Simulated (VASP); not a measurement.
Input:

```
CELL_PARAMETERS angstrom
      0.00000     4.13559     4.13559
      4.13559     0.00000     4.13559
      4.13559     4.13559     0.00000
ATOMIC_POSITIONS crystal
  Zr 0.50000 0.50000 0.50000
  Mn 0.00000 0.00000 0.00000
  F  0.74500 0.25500 0.25500
  F  0.25500 0.74500 0.74500
  F  0.25500 0.74500 0.25500
  F  0.74500 0.25500 0.74500
  F  0.25500 0.25500 0.74500
  F  0.74500 0.74500 0.25500
```

The numbers are results of PBEsol GGA, VASP's PBE PAW potentials (set 64) (plane waves; VASP), not measurements. Numerical set-up: 400 eV cut-off, 4×4×4 Γ-centred mesh, Fermi-Dirac smearing of 0.020 eV, potentials Zr_sv Mn_pv F.

At this cut-off the stress carries a Pulay error, which pulls relaxed volumes low. Energy and stress use the plane-wave basis of the starting cell. The run has a spin-polarised start. Other spin orders were not tried in this run.

Question: The ions, cell shape and volume are relaxed. What does this cell relax into?

Answer: 
```
CELL_PARAMETERS angstrom
      0.00000     4.03039     4.03039
      4.03039     0.00000     4.03039
      4.03039     4.03039     0.00000
ATOMIC_POSITIONS crystal
  Zr 0.50000 0.50000 0.50000
  Mn 0.00000 0.00000 0.00000
  F  0.74692 0.25308 0.25308
  F  0.25308 0.74692 0.74692
  F  0.25308 0.74692 0.25308
  F  0.74692 0.25308 0.74692
  F  0.25308 0.25308 0.74692
  F  0.74692 0.74692 0.25308
```
Space group Fm-3m (225), at a tolerance of 0.03 Å. The cell ends with 5.00 μB, on the sites 0.06 4.55 0.03 0.03 0.03 0.03 0.03 0.03 μB.

Question: How do energy and volume change from the first to the last step?

Answer: The energy (σ→0) changes by -41.6 meV/atom and the volume by -7.4 %, in 6 ionic steps.

| step | E(σ→0) (eV) | max force (eV/Å) | pressure (GPa) | volume (Å³) |
|---|---|---|---|---|
| 1 | -56.1461 | 0.195 | -9.94 | 141.46 |
| 2 | -55.8230 | 1.875 | 16.86 | 120.17 |
| 3 | -56.4474 | 0.512 | -0.47 | 132.41 |
| 4 | -56.4475 | 0.529 | -0.24 | 132.22 |
| 5 | -56.4782 | 0.086 | -0.01 | 130.74 |
| 6 | -56.4790 | 0.002 | -0.06 | 130.94 |

The structure comes from a computed database's ZrMnF6 entry; how it stands against other phases isn't given here. This run relaxes it. Symmetry was kept, so distortions that lower it aren't found. The run is one of a series of settings (EDIFFG = -0.01, IBRION = 2, ISIF = 3, NSW = 50 against the base run), some of them coarse on purpose.
